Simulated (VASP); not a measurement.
Level of theory: PBEsol GGA, VASP's PBE PAW potentials (set 64) (plane waves; VASP).

VASP input:

### POSCAR
```
CdSe
4.3008830
  0.4999999668  -0.8660252913   0.0000000000
  0.4999999668   0.8660252913   0.0000000000
  0.0000000000   0.0000000000   1.6305884474
Cd Se
2 2
Cart
  0.4999999668  -0.2886756745   0.7849333412
  0.4999999668   0.2886756745   1.6002275649
  0.4999999668  -0.2886756745   1.4587563624
  0.4999999668   0.2886756745   0.6434621387
```

**INCAR**
```
SYSTEM = CdSe
PREC = Accurate
ENCUT = 400
EDIFF = 1E-7
NELM = 100
ALGO = Normal
LREAL = .FALSE.
LASPH = .TRUE.
ISMEAR = 0
SIGMA = 0.01
GGA = PS
LMAXMIX = 4
LWAVE = .FALSE.
LCHARG = .FALSE.
LCALCPOL = .TRUE.
DIPOL = 0.123 0.137 0.151
ISIF = 2
```

File KPOINTS:
```
Automatic mesh
0
Gamma
7 7 4
0 0 0
```

POTCAR, in this order: Cd Se (PBE.64 set). Program: vasp_std.

What VASP printed:

OSZICAR:
```
       N       E                     dE             d eps       ncg     rms          rms(c)
DAV:   1     0.213411674361E+03    0.21341E+03   -0.15197E+04  1056   0.120E+03
DAV:   2    -0.184180128758E+01   -0.21525E+03   -0.21082E+03  1200   0.321E+02
DAV:   3    -0.128301855866E+02   -0.10988E+02   -0.10959E+02  1236   0.737E+01
DAV:   4    -0.129184529756E+02   -0.88267E-01   -0.88233E-01  1194   0.633E+00
DAV:   5    -0.129191834991E+02   -0.73052E-03   -0.73050E-03  1254   0.532E-01    0.933E+00
DAV:   6    -0.121636681654E+02    0.75552E+00   -0.18108E+00  1386   0.148E+01    0.721E+00
DAV:   7    -0.121247528167E+02    0.38915E-01   -0.62807E-01  1176   0.458E+00    0.286E+00
DAV:   8    -0.121195784522E+02    0.51744E-02   -0.82501E-02  1164   0.334E+00    0.420E-01
DAV:   9    -0.121188952836E+02    0.68317E-03   -0.11729E-02  1146   0.145E+00    0.144E-01
DAV:  10    -0.121188811435E+02    0.14140E-04   -0.98709E-04  1230   0.392E-01    0.644E-02
DAV:  11    -0.121189609388E+02   -0.79795E-04   -0.23480E-04  1146   0.120E-01    0.218E-02
DAV:  12    -0.121189471615E+02    0.13777E-04   -0.10330E-04  1282   0.113E-01    0.913E-03
DAV:  13    -0.121189496529E+02   -0.24915E-05   -0.11978E-05  1140   0.259E-02    0.598E-03
DAV:  14    -0.121189493941E+02    0.25885E-06   -0.15150E-06  1236   0.889E-03    0.223E-03
DAV:  15    -0.121189496135E+02   -0.21942E-06   -0.20309E-07   960   0.341E-03    0.163E-03
DAV:  16    -0.121189495624E+02    0.51107E-07   -0.50781E-08   832   0.118E-03
   1 F= -.12118950E+02 E0= -.12118950E+02  d E =-.227593E-27
```

**OUTCAR**
```
------------------------ aborting loop because EDIFF is reached ----------------------------------------
  FORCE on cell =-STRESS in cart. coord.  units (eV):
  Direction    XX          YY          ZZ          XY          YZ          ZX
  --------------------------------------------------------------------------------------
  Total        2.1077761      2.1077759     -1.8921156      0.0000000     -0.0000000      0.0000000
  in kB       30.0598819     30.0598780    -26.9842563      0.0000000     -0.0000000      0.0000000
  external PRESSURE =      11.0451679 kB  Pullay stress =       0.0000000 kB
  volume of cell :      112.34
      direct lattice vectors                 reciprocal lattice vectors
     2.150441357 -3.724673453  0.000000000     0.232510409 -0.134239956  0.000000000
     2.150441357  3.724673453  0.000000000     0.232510409  0.134239956  0.000000000
     0.000000000  0.000000000  7.012970133     0.000000000  0.000000000  0.142592936
 POSITION                                       TOTAL-FORCE (eV/Angst)
 -----------------------------------------------------------------------------------
      2.15044     -1.24156      3.37591         0.000000      0.000000      0.702716
      2.15044      1.24156      6.88239         0.000000     -0.000000      0.702716
      2.15044     -1.24156      6.27394        -0.000000      0.000000     -0.702716
      2.15044      1.24156      2.76746        -0.000000     -0.000000     -0.702716
 -----------------------------------------------------------------------------------
    total drift:                               -0.000000      0.001338      0.000461
  FREE ENERGIE OF THE ION-ELECTRON SYSTEM (eV)
  ---------------------------------------------------
  free  energy   TOTEN  =       -12.1189495624 eV

  energy  without entropy=      -12.1189495624  energy(sigma->0) =      -12.11894956

            Ionic dipole moment: p[ion]=(   -20.12813    -1.87724    12.99198 ) |e| Angst

 Total electronic dipole moment: p[elc]=(    -0.00001     0.00001    -6.75057 ) |e| Angst
```
(Selected blocks of OUTCAR.)

OUTCAR:
```
 val. band max:        0.7816040710   @ k =   0.0000   0.0000   0.0000

 cond. band min:       1.4757568789   @ k =   0.0000   0.0000   0.0000


 Fermi energy:         0.8545385226

 k-point     1 :       0.0000    0.0000    0.0000
  band No.  band energies     occupation
      1     -11.8709      2.00000
      2     -11.5262      2.00000
      3      -7.2294      2.00000
      4      -7.2294      2.00000
      5      -7.2020      2.00000
      6      -7.2020      2.00000
      7      -6.9410      2.00000
      8      -6.7802      2.00000
      9      -6.7802      2.00000
     10      -6.7130      2.00000
     11      -6.7130      2.00000
     12      -6.3913      2.00000
     13      -3.0976      2.00000
     14       0.1538      2.00000
     15       0.1539      2.00000
     16       0.7611      2.00000
     17       0.7612      2.00000
     18       0.7816      2.00000
     19       1.4758      0.00000
     20       2.5160      0.00000
     21       6.5933      0.00000
     22       6.5933      0.00000

 k-point     2 :       0.1429    0.0000    0.0000
  band No.  band energies     occupation
      1     -11.8027      2.00000
      2     -11.4875      2.00000
      3      -7.1917      2.00000
      4      -7.1911      2.00000
      5      -7.1619      2.00000
      6      -7.1619      2.00000
      7      -6.9184      2.00000
      8      -6.7900      2.00000
      9      -6.7848      2.00000
     10      -6.7391      2.00000
     11      -6.7106      2.00000
     12      -6.3662      2.00000
     13      -2.9614      2.00000
     14      -0.8413      2.00000
     15      -0.5105      2.00000
     16      -0.1395      2.00000
     17       0.5455      2.00000
     18       0.7145      2.00000
     19       2.6268      0.00000
     20       3.4377      0.00000
     21       6.0972      0.00000
     22       6.9720      0.00000

 k-point     3 :       0.2857    0.0000    0.0000
  band No.  band energies     occupation
      1     -11.6400      2.00000
...
```

The compound is CdSe in the wurtzite structure. It was relaxed first.
